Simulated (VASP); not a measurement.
MoSeS, 3 atoms in the cell. The cell holds a slab with vacuum, 3 atoms: a = 3.236 Å, b = 3.236 Å, c = 24.520 Å, α = 90.00°, β = 90.00°, γ = 120.00°. The cell was built by a generator and needn't be a form met in nature.

| Item | Value |
| --- | --- |
| Program | VASP 6.6.1 |
| Task | single point |
| Functional | PBEsol |
| Potentials or basis | VASP PAW PBE potentials, release 64 (S, Mo_sv, Se) |
| Cutoff | 520 eV |
| k mesh | 12 × 12 × 1 |
| Occupations | gaussian, width 0.04 eV |
| Spin | no spin polarisation |
| Dipole correction | yes |
| Further INCAR settings | ALGO = Normal; EDIFF = 1e-06; NBANDS = 20 |

Potentials or basis: VASP PAW PBE potentials, release 64 (S, Mo_sv, Se).

Launch:

```console
$ cat potpaw_PBE.64/S/POTCAR potpaw_PBE.64/Mo_sv/POTCAR potpaw_PBE.64/Se/POTCAR > POTCAR
$ mpirun -np 1 vasp_std > vasp.out
```

Hardware: 1 thread of Intel(R) Xeon(R) Platinum 8259CL CPU @ 2.50GHz (Skylake/Cascade Lake), with other jobs on the host.

Q: How long does it take, and how much memory?

A: Wall time 92 s on 1 thread of Intel(R) Xeon(R) Platinum 8259CL CPU @ 2.50GHz (Skylake/Cascade Lake) (shared host), peak memory 0.37 GiB. Counts: scf iterations 22, k points 19.
